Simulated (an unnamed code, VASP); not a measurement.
# WSe2 in two plane-wave programs, part 2 of 2

One calculation is typed for both programs; each brings its own data sets. How far apart do they land? Of the first pair: The structure shown is the start of the unnamed-code relaxation below; VASP solves that cell, so the two are compared at the walk's first step.

VASP 6.6.1 and the unnamed code.

So far: The structure; the unnamed code: relaxation, r2SCAN with D3(BJ); VASP: single point, r2SCAN with D3(BJ), start cell, pair 1.

## Step 4: Side by side

Known differences besides the potentials themselves: VASP keeps PBE cores, the unnamed code makes them for the functional; fixed occupations in the unnamed code, narrow Gaussian smearing in VASP; the data sets hold 92 valence electrons in the unnamed code (on its default PAW (the set named soft_2) files) and 36 in VASP; the cutoff is 500 eV in the unnamed code and 580 eV in VASP. Total energies have different zeros and are not compared.

Forces (eV/Å; atoms numbered as in POSCAR):

```
atom       unnamed x, y, z          VASP x, y, z
 Se1   0.000, 0.000, 0.324   0.000, 0.000, 0.389
 Se2  0.000, 0.000, -0.324  0.000, 0.000, -0.389
 Se3   0.000, 0.000, 0.324   0.000, 0.000, 0.389
 Se4  0.000, 0.000, -0.324  0.000, 0.000, -0.389
  W5   0.000, 0.000, 0.000   0.000, 0.000, 0.000
  W6   0.000, 0.000, 0.000   0.000, 0.000, 0.000
```

The forces differ by 31 meV/Å r.m.s., which is 16.7 % of the r.m.s. force of 0.183 eV/Å (both taken over all components).

## Step 5: unnamed code: relaxation, r2SCAN with D3(BJ)

This run makes the geometry at which the two programs are then compared. The cell compared in this pair holds 123.32 Å³, against 123.07 Å³ for the pair before.

The structure compared here is the end of the unnamed-code relaxation.

This is the run of step 2 again, met here at its other cell.

## Step 6: VASP: single point, r2SCAN with D3(BJ), cell relaxed in part, pair 2

The same cell, functional and mesh now go to VASP, with its own data sets.

Contents of INCAR:

```
SYSTEM = WSe2
PREC = Accurate
ENCUT = 660
EDIFF = 1E-06
NELM = 120
ISMEAR = 0
SIGMA = 0.01
LREAL = .FALSE.
ALGO = Normal
METAGGA = R2SCAN
IVDW = 12
VDW_S6 = 1
VDW_S8 = 0.78981345
VDW_A1 = 0.49484001
VDW_A2 = 5.73083694
LASPH = .TRUE.
NBANDS = 24
LORBIT = 11
LWAVE = .FALSE.
LCHARG = .FALSE.
ISIF = 2
GGA_COMPAT = .FALSE.
EFERMI = MIDGAP
LMIXTAU = .TRUE.
KPAR = 2
```

Contents of POSCAR:

```
WSe2
1.0
    3.3000000000      0.0000000000      0.0000000000
   -1.6500000000      2.8578838325      0.0000000000
    0.0000000000      0.0000000000     13.0757343466
Se W
4 2
Direct
    0.3333333333      0.6666666667      0.0015568514
    0.3333333333      0.6666666667      0.2559144130
    0.0000000000      0.0000000000      0.5015568514
    0.0000000000      0.0000000000      0.7559144130
    0.0000000000      0.0000000000      0.1287356322
    0.3333333333      0.6666666667      0.6287356322
```

Contents of KPOINTS:

```
Automatic mesh
0
Gamma
8 8 2
0 0 0
```

The projector-augmented-wave data sets are Se and W (PBE family, release 64).

On the command line:

```bash
mpirun -np 2 vasp_std
```

Numbers of over 12 decimals in the logs are rounded to 6 here.

The program printed:

```text
[banner, memory and clock lines left out]
running    2 mpi-ranks, on    1 nodes
[...]
[... a notice as in an earlier step ...]

 LDA part: xc-table for (None), standard interpolation
 POSCAR, INCAR and KPOINTS ok, starting setup
[...]
entering main loop
       N       E                     dE             d eps       ncg     rms          rms(c)
DAV:   1     0.969501808410E+02    0.96950E+02   -0.18460E+04   960   0.164E+03
DAV:   2    -0.150277280737E+03   -0.24723E+03   -0.23910E+03  1288   0.303E+02
DAV:   3    -0.168579842310E+03   -0.18303E+02   -0.18146E+02  1240   0.779E+01
DAV:   4    -0.168993643802E+03   -0.41380E+00   -0.41283E+00  1352   0.125E+01
[...]
DAV:  22    -0.163770097488E+03   -0.27376E-05   -0.79708E-06  1200   0.173E-02    0.722E-03
DAV:  23    -0.163770098885E+03   -0.13970E-05   -0.22832E-06   680   0.120E-02    0.751E-03
DAV:  24    -0.163770098867E+03    0.18131E-07   -0.61300E-07   648   0.445E-03
   1 F= -.16507123E+03 E0= -.16507123E+03  d E =0.000000E+00
```

Hardware: 2 MPI ranks of Intel Xeon Platinum 8488C (Sapphire Rapids), shared host.

Parts of OUTCAR (step 6):

```text
 Edisp (eV)   -1.30114

  Total      -0.62109    -0.62109    -0.44661     0.00000     0.00000    -0.00000
  in kB      -8.06936    -8.06936    -5.80252     0.00000     0.00000    -0.00000
  external pressure =       -7.31 kB  Pullay stress =        0.00 kB

 POSITION                                       TOTAL-FORCE (eV/Angst)
 -----------------------------------------------------------------------------------
     -0.00000      1.90526      0.02036        -0.000000      0.000000      0.061281
     -0.00000      1.90526      3.34627        -0.000000      0.000000     -0.061281
      0.00000      0.00000      6.55822         0.000000     -0.000000      0.061281
      0.00000      0.00000      9.88414         0.000000     -0.000000     -0.061281
      0.00000      0.00000      1.68331         0.000000     -0.000000     -0.000000
     -0.00000      1.90526      8.22118        -0.000000     -0.000000     -0.000000
 -----------------------------------------------------------------------------------
    total drift:                                0.000000     -0.000000      0.000005

  FREE ENERGIE OF THE ION-ELECTRON SYSTEM (eV)
  ---------------------------------------------------
  free  energy   TOTEN  =      -165.0712344164 eV

  energy  without entropy=     -165.0712344164  energy(sigma->0) =     -165.07123442

[... 1 part as in an earlier step ...]

[... 2 further parts left out ...]
[key lines of the parts left out:]
E-fermi :   5.6032
```

The run ends at a pressure of -0.73 GPa, with forces up to 0.061 eV/Å.

## Step 7: Side by side

What differs besides the data sets and the points named for the pairs above, as far as they apply: the data sets hold 92 valence electrons in the unnamed code (on its default PAW (the set named soft_2) files) and 36 in VASP; the cutoff is 500 eV in the unnamed code and 660 eV in VASP; the unnamed code's pressure holds a Pulay correction, VASP's none. Total energies have different zeros and are not compared.

The two programs side by side:

```
              quantity  unnamed  VASP  difference
        pressure (GPa)   -0.14  -0.73       +0.59
gap on the k mesh (eV)   1.245  1.242      +0.004
```

Forces (eV/Å; atoms numbered as in POSCAR):

```
atom      unnamed x, y, z          VASP x, y, z
 Se1  0.000, 0.000, 0.000   0.000, 0.000, 0.061
 Se2  0.000, 0.000, 0.000  0.000, 0.000, -0.061
 Se3  0.000, 0.000, 0.000   0.000, 0.000, 0.061
 Se4  0.000, 0.000, 0.000  0.000, 0.000, -0.061
  W5  0.000, 0.000, 0.000   0.000, 0.000, 0.000
  W6  0.000, 0.000, 0.000   0.000, 0.000, 0.000
```

The forces differ by 29 meV/Å r.m.s., where the r.m.s. force is 0.000 eV/Å in the unnamed code and 0.029 eV/Å in VASP: the atoms lie near their places of rest in the unnamed code, so a percentage would say little (all taken over all components). A gap on the mesh is an upper bound, since the band edges may lie between its points; neither run holds spin-orbit coupling, which can move the band edges of a compound of W.

## Step 8: Outcome

| Item | Value |
| --- | --- |
| r.m.s. force difference (single point, r2SCAN with D3(BJ), start cell, pair 1) | 31 meV/Å |
| r.m.s. force difference (single point, r2SCAN with D3(BJ), cell relaxed in part, pair 2) | 29 meV/Å |
| difference in pressure (single point, r2SCAN with D3(BJ), cell relaxed in part, pair 2) | 0.59 GPa |

The r.m.s. force difference is 31 meV/Å (single point, r2SCAN with D3(BJ), start cell, pair 1), beyond the 12 meV/Å picked in this series as the mark of a large difference. The data sets hold unlike numbers of valence electrons (92 in the unnamed code and 36 in VASP), so part of the differences may come from the potentials. What causes the difference of the single point, r2SCAN with D3(BJ), start cell, pair 1 pair stays open here. What causes the difference of the single point, r2SCAN with D3(BJ), cell relaxed in part, pair 2 pair stays open here. How closely two codes agree says nothing of how well the functional describes the real material.

[Lines on the potential files, build, host, timing and source positions are cut from VASP's logs without a mark.]

[Logs are printed without paths, hosts, clocks, repeated set-up lines and the standing remarks that a program may print on its own settings, such as how far it seeks lower states.]

[Hosts, paths, dates, database ids (printed as entryN), source tags and the programs' standing remarks are cut or masked in the printed files.]

[VASP runs that did not converge can be left out without a line of their own.]
